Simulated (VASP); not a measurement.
# La2Ga4HO in VASP: single point with PBEsol

Aim: the single point of La2Ga4HO with PBEsol.

Program: VASP 6.6.1. These are calculated values, not measurements. Logs are shortened: lines on timing, memory, paths and dates and some standing lists are left out, and cuts for length are marked.

### 1 The cell of the first run

The cell holds a slab with vacuum, 8 atoms: a = 4.273 Å, b = 4.380 Å, c = 26.048 Å, α = 90.00°, β = 90.00°, γ = 90.00°.

### 2 Single point, PBEsol

The input, INCAR:

```
SYSTEM = La2Ga4HO
PREC = Accurate
ENCUT = 520
EDIFF = 1E-7
ISMEAR = 0
SIGMA = 0.1
LREAL = .FALSE.
LASPH = .TRUE.
NELM = 60
ALGO = Normal
ISIF = 2
LWAVE = .FALSE.
LCHARG = .FALSE.
LDIPOL = .TRUE.
IDIPOL = 3
DIPOL = 0.5 0.5 0.483
GGA = PS
NBANDS = 50
```

The input, KPOINTS:

```
Automatic mesh
0
G
  7 7 1
  0 0 0
```

The input, POSCAR:

```
La2Ga4HO
1.0
    4.2731896806      0.0000000000      0.0000000000
    0.0000000000      4.3800531886      0.0000000000
    0.0000000000      0.0000000000     26.0478180309
Ga La O H
4 2 1 1
Direct
    0.0000000000      0.5000000000      0.3263229185
    0.0000000000      0.5000000000      0.4210382305
    0.4999959732      0.5003335570      0.4683502603
    0.4999594213      0.4995743680      0.5631370932
    0.5000000000      0.0000000000      0.3736805745
   -0.0000218341      0.0000802491      0.5192214168
   -0.0001971168      0.4998377169      0.5779572410
    0.0000210185      0.5001055528      0.6153722105
```

Potentials or basis: VASP PAW PBE potentials, release 64 (Ga_d, La, O, H).

Launch:

```sh
$ cat potpaw_PBE.64/Ga_d/POTCAR potpaw_PBE.64/La/POTCAR potpaw_PBE.64/O/POTCAR potpaw_PBE.64/H/POTCAR > POTCAR
$ mpirun -np 1 vasp_std > vasp.out
```

OUTCAR:

```text
SYSTEM = La2Ga4HO
   PREC = Accurate
   ENCUT = 520
   EDIFF = 1E-7
   ISMEAR = 0
   LREAL = .FALSE.
   LASPH = .TRUE.
   NELM = 60
   ISIF = 2
   GGA = PS

 ion  position               nearest neighbor table
   1  0.000  0.500  0.326-   2 2.47   5 3.30   5 3.30   5 3.30   5 3.30
   2  0.000  0.500  0.421-   3 2.47   3 2.47   1 2.47   5 3.30   5 3.30   5 3.30   5 3.30
   3  0.500  0.500  0.468-   2 2.47   2 2.47   4 2.47   5 3.30   5 3.30
   4  0.500  0.500  0.563-   7 2.17   7 2.17   3 2.47   6 3.26   6 3.27   6 3.27   6 3.27
   5  0.500  0.000  0.374-   3 3.30   2 3.30   1 3.30   1 3.30   2 3.30   1 3.30   2 3.30   1 3.30
                             2 3.30   3 3.30
   6  1.000  0.000  0.519-   7 2.67   7 2.67   4 3.26   4 3.27   4 3.27   4 3.27
   7  1.000  0.500  0.578-   8 0.97   4 2.17   4 2.17   6 2.67   6 2.67
   8  0.000  0.500  0.615-   7 0.97

  LATTYP: Found a simple orthorhombic cell.
 ALAT       =     4.2731896806
 B/A-ratio  =     1.0250079018
 C/A-ratio  =     6.0956381480

  Lattice vectors:

 A1 = (   4.2731896806,   0.0000000000,   0.0000000000)
 A2 = (   0.0000000000,   4.3800531886,   0.0000000000)
 A3 = (   0.0000000000,   0.0000000000,  26.0478180309)

Analysis of symmetry for initial positions (statically):
=====================================================================
 Subroutine PRICEL returns:
 Original cell was already a primitive cell.

 Routine SETGRP: Setting up the symmetry group for a
 simple orthorhombic supercell.

 Subroutine GETGRP returns: Found  1 space group operations
 (whereof  1 operations were pure point group operations)
 out of a pool of  8 trial point group operations.

The static configuration has the point symmetry C_1 .

Analysis of symmetry for dynamics (positions and initial velocities):
=====================================================================
 Subroutine PRICEL returns:
 Original cell was already a primitive cell.

 Routine SETGRP: Setting up the symmetry group for a
 simple orthorhombic supercell.

 Subroutine GETGRP returns: Found  1 space group operations
 (whereof  1 operations were pure point group operations)
 out of a pool of  8 trial point group operations.

The dynamic configuration has the point symmetry C_1 .

 Subroutine INISYM returns: Found  1 space group operations
 (whereof  1 operations are pure point group operations),
 and found     1 'primitive' translations

----------------------------------------------------------------------------------------

                                     Primitive cell

  volume of cell :     487.5318

  direct lattice vectors                    reciprocal lattice vectors
     4.273189681  0.000000000  0.000000000     0.234017227  0.000000000  0.000000000
     0.000000000  4.380053189  0.000000000     0.000000000  0.228307730  0.000000000
     0.000000000  0.000000000 26.047818031     0.000000000  0.000000000  0.038390932

  length of vectors
     4.273189681  4.380053189 26.047818031     0.234017227  0.228307730  0.038390932

  position of ions in fractional coordinates (direct lattice)
     0.000000000  0.500000000  0.326322918
     0.000000000  0.500000000  0.421038231
     0.499995973  0.500333557  0.468350260
     0.499959421  0.499574368  0.563137093
     0.500000000  0.000000000  0.373680574
     0.999978166  0.000080249  0.519221417
     0.999802883  0.499837717  0.577957241
     0.000021019  0.500105553  0.615372210

  ion indices of the primitive-cell ions
   primitive index   ion index
                 1           1
                 2           2
                 3           3
                 4           4
                 5           5
                 6           6
                 7           7
                 8           8

----------------------------------------------------------------------------------------

 KPOINTS: Automatic mesh

Automatic generation of k-mesh.
 Grid dimensions read from file:
 generate k-points for:    7    7    1

 Generating k-lattice:

  Cartesian coordinates                     Fractional coordinates (reciprocal lattice)
     0.033431032  0.000000000  0.000000000     0.142857143  0.000000000  0.000000000
     0.000000000  0.032615390  0.000000000     0.000000000  0.142857143  0.000000000
     0.000000000  0.000000000  0.038390932     0.000000000  0.000000000  1.000000000

  Length of vectors
     0.033431032  0.032615390  0.038390932

  Shift w.r.t. Gamma in fractional coordinates (k-lattice)
     0.000000000  0.000000000  0.000000000

 Subroutine IBZKPT returns following result:
 ===========================================

 Found     25 irreducible k-points:

 Following reciprocal coordinates:
            Coordinates               Weight
  0.000000  0.000000  0.000000      1.000000
  0.142857  0.000000  0.000000      2.000000
  0.285714  0.000000  0.000000      2.000000
  0.428571  0.000000  0.000000      2.000000
  0.000000  0.142857  0.000000      2.000000
  0.142857  0.142857  0.000000      2.000000
[... 16 lines left out ...]
  0.285714 -0.428571  0.000000      2.000000
  0.428571  0.428571  0.000000      2.000000
   k-points           NKPTS =     25   k-points in BZ     NKDIM =     25   number of bands    NBANDS=     50
   number of dos      NEDOS =    301   number of ions     NIONS =      8
   total plane-waves  NPLWV = 225792
   dimension x,y,z NGX =    32 NGY =   36 NGZ =  196
   dimension x,y,z NGXF=    64 NGYF=   72 NGZF=  392
   ions per type =               4   2   1   1
   NGX,Y,Z   is equivalent  to a cutoff of  12.45, 13.66, 12.51 a.u.
   NGXF,Y,Z  is equivalent  to a cutoff of  24.90, 27.33, 25.02 a.u.
 SYSTEM =  La2Ga4HO
   PREC   = accura    normal or accurate (medium, high low for compatibility)
   ISTART =      0    job   : 0-new  1-cont  2-samecut
   ICHARG =      2    charge: 1-file 2-atom 10-const
   ISPIN  =      1    spin polarized calculation?
   LNONCOLLINEAR =      F non collinear calculations
   LSORBIT =      F    spin-orbit coupling
   LASPH  =      T    aspherical Exc in radial PAW
   ENCUT  =  520.0 eV  38.22 Ry    6.18 a.u.   7.95  8.14 48.43*2*pi/ulx,y,z
   NELM   =     60;   NELMIN=  2; NELMDL= -5     # of ELM steps
   EDIFF  = 0.1E-06   stopping-criterion for ELM
   LREAL  =      F    real-space projection
   EDIFFG = 0.1E-05   stopping-criterion for IOM
   NSW    =      0    number of steps for IOM
   IBRION =     -1    ionic relax: 0-MD 1-quasi-New 2-CG
   NFREE  =      0    steps in history (QN), initial steepest desc. (CG)
   ISIF   =      2    stress and relaxation
   ISYM   =      2    0-nonsym 1-usesym 2-fastsym
   POTIM  = 0.5000    time-step for ionic-motion
   TEBEG  =    0.0;   TEEND  =   0.0 temperature during run
   PSTRESS=    0.0 pullay stress
   NELECT =      81.0000    total number of electrons
   NUPDOWN=      -1.0000    fix difference up-down
   EMIN   =  10.00;   EMAX   =-10.00  energy-range for DOS
   EFERMI =   0.00;   METHOD = LEGACY
   ISMEAR =     0;   SIGMA  =   0.10  broadening in eV -4-tet -1-fermi 0-gaus
   EFERMI_NEDOS =   21; number of points for ismear=-14 and -15
   IALGO  =     38    algorithm
   IMIX   =      4    mixing-type and parameters
     AMIX     =   0.40;   BMIX     =  1.00
     AMIX_MAG =   1.60;   BMIX_MAG =  1.00
  volume/ion in A,a.u.               =      60.94       411.25
  Fermi-wavevector in a.u.,A,eV,Ry     =   0.899986  1.700726 11.020365  0.809974
  Thomas-Fermi vector in A             =   2.022887
   LORBIT       =      0    0 simple, 1 ext, 2 COOP (PROOUT), +10 PAW based schemes
   GGA     = PS    functional components
   LHFCALC =     F    Hartree Fock is set to
   AEXX    =    0.0000 exact exchange contribution
   IVDW    =     0    specifies the selected vdW correction
   LEPSILON=     F    determine dielectric tensor
   LRPA    =     F    only Hartree local field effects (RPA)
 non-spin polarized calculation
 Gauss-broadening in eV      SIGMA  =   0.10
  energy-cutoff  :      520.00
  volume of cell :      487.53
 maximum number of plane-waves:     13193
 NGX is ok and might be reduce to    32
   NGX = 15   NGY = 17   NGZ = 97

 number of electron      80.9999994 magnetization

 dipolmoment           0.000000      0.000000     -0.165509 electrons x Angstroem

 Free energy of the ion-electron system (eV)
  ---------------------------------------------------
  ext. energy  EPLUGINS =         0.00000000
  ---------------------------------------------------
  free energy    TOTEN  =       -36.90562871 eV

  energy without entropy =      -36.87452546  energy(sigma->0) =      -36.89007708

 E-fermi :  -0.4825     XC(G=0):  -3.9999

 val. band max:       -0.5224425835   @ k =   0.4286   0.4286   0.0000
 cond. band min:      -0.4567302081   @ k =   0.0000   0.4286   0.0000
 fundamental gap:      0.0657123754
 Fermi energy:        -0.4824791340

 k-point     1 :       0.0000    0.0000    0.0000
  band No.  band energies     occupation
      1     -33.2950      2.00000
      2     -33.1224      2.00000
      3     -21.9593      2.00000
      4     -17.0740      2.00000
      5     -17.0438      2.00000
      6     -16.8593      2.00000
[... 42 lines left out ...]
     49       1.4886      0.00000
     50       1.5740      0.00000

 k-point     2 :       0.1429    0.0000    0.0000
  band No.  band energies     occupation
      1     -33.2923      2.00000
      2     -33.1198      2.00000
      3     -21.9438      2.00000
      4     -17.0730      2.00000
      5     -17.0318      2.00000
      6     -16.9044      2.00000
[... 42 lines left out ...]
     49       1.5160      0.00000
     50       1.5774      0.00000

 k-point     3 :       0.2857    0.0000    0.0000
  band No.  band energies     occupation
      1     -33.2862      2.00000
      2     -33.1138      2.00000
      3     -21.9083      2.00000
      4     -17.0707      2.00000
      5     -17.0427      2.00000
      6     -16.9882      2.00000
[... 42 lines left out ...]
     49       1.5820      0.00000
     50       1.5962      0.00000

 k-point     4 :       0.4286    0.0000    0.0000
  band No.  band energies     occupation
      1     -33.2813      2.00000
      2     -33.1091      2.00000
      3     -21.8793      2.00000
      4     -17.1301      2.00000
      5     -17.0689      2.00000
      6     -17.0016      2.00000
[... 999 lines left out ...]
 k-point    23 :       0.2857   -0.4286    0.0000
  band No.  band energies     occupation
      1     -33.2709      2.00000
      2     -33.1037      2.00000
      3     -21.9702      2.00000
      4     -17.1601      2.00000
      5     -17.0526      2.00000
      6     -16.9874      2.00000
[... 42 lines left out ...]
     49       1.4952      0.00000
     50       1.5322      0.00000

 k-point    24 :       0.4286    0.4286    0.0000
  band No.  band energies     occupation
      1     -33.2662      2.00000
      2     -33.0992      2.00000
      3     -21.9401      2.00000
      4     -17.1482      2.00000
      5     -17.0687      2.00000
      6     -17.0444      2.00000
[... 42 lines left out ...]
     49       1.4973      0.00000
     50       1.5234      0.00000

 [... further k-points ...]

------------------------ aborting loop because EDIFF is reached ----------------------------------------

 vacuum level on the upper side and lower side of the slab       (xc-potential included)        -0.790         0.778

  FORCE on cell =-STRESS in cart. coord.  units (eV):
  Direction    XX          YY          ZZ          XY          YZ          ZX
  --------------------------------------------------------------------------------------
  -------------------------------------------------------------------------------------
  Total       -0.0168317     -3.7314126      0.6919298     -0.0000038      0.0039266      0.0001722
  in kB       -0.0553142    -12.2625545      2.2738914     -0.0000125      0.0129040      0.0005658
  external PRESSURE =      -3.3479925 kB  Pullay stress =       0.0000000 kB

 VOLUME and BASIS-vectors are now :
 -----------------------------------------------------------------------------
  energy-cutoff  :      520.00
  volume of cell :      487.53
      direct lattice vectors                 reciprocal lattice vectors
     4.273189681  0.000000000  0.000000000     0.234017227  0.000000000  0.000000000
     0.000000000  4.380053189  0.000000000     0.000000000  0.228307730  0.000000000
     0.000000000  0.000000000 26.047818031     0.000000000  0.000000000  0.038390932

 POSITION                                       TOTAL-FORCE (eV/Angst)
 -----------------------------------------------------------------------------------
      0.00000      2.19003      8.50000        -0.000038     -0.000286     -0.170106
      0.00000      2.19003     10.96713        -0.000038     -0.000081      0.196499
      2.13658      2.19149     12.19950        -0.000024     -0.000818     -0.007014
      2.13642      2.18816     14.66849        -0.000141      0.001292      0.001694
      2.13659      0.00000      9.73356         0.000036      0.001409     -0.050115
      4.27310      0.00035     13.52458         0.000129     -0.005076      0.003471
      4.27235      2.18932     15.05453         0.000259      0.004223     -0.119946
      0.00009      2.19049     16.02910        -0.000182     -0.000663      0.145519
 -----------------------------------------------------------------------------------
    total drift:                               -0.000072     -0.000050     -0.001030

  FREE ENERGIE OF THE ION-ELECTRON SYSTEM (eV)
  ---------------------------------------------------
  free  energy   TOTEN  =       -36.9056287127 eV

  energy  without entropy=      -36.8745254554  energy(sigma->0) =      -36.89007708

 vacuum level on the upper side and lower side of the slab         2.534         4.133
```

Run time: 15 min. Hardware: 1 thread of AMD EPYC 9R45 (Zen 5), shared host; peak memory 0.88 GiB.

Results:

* Free energy: -36.9056 eV
* Largest force: 0.196 eV/Å
* Band gap on the k mesh: zero (an odd number of electrons rules out a gap without spin polarisation)

Forces in eV/Å, atoms in the order of the input:
```
Ga   0.000  0.000 -0.170
Ga   0.000  0.000  0.196
Ga   0.000 -0.001 -0.007
Ga   0.000  0.001  0.002
La   0.000  0.001 -0.050
La   0.000 -0.005  0.003
O    0.000  0.004 -0.120
H    0.000 -0.001  0.146
```

Levels at points of the mesh, in eV from the Fermi level:
| k point | band 37 | band 38 | band 39 | band 40 | band 41 | band 42 | band 43 | band 44 |
| --- | --- | --- | --- | --- | --- | --- | --- | --- |
| (0.00, 0.00, 0.00) | -0.81 | -0.59 | -0.50 | -0.21 | 0.27 | 1.12 | 1.36 | 1.36 |

Caveat: the PAW data sets were made with another functional, which shifts forces and pressure a little; spin-orbit coupling is left out, which moves the levels of the heavy elements.

The gap in the log of VASP goes by the Fermi energy; the results here count the filled bands.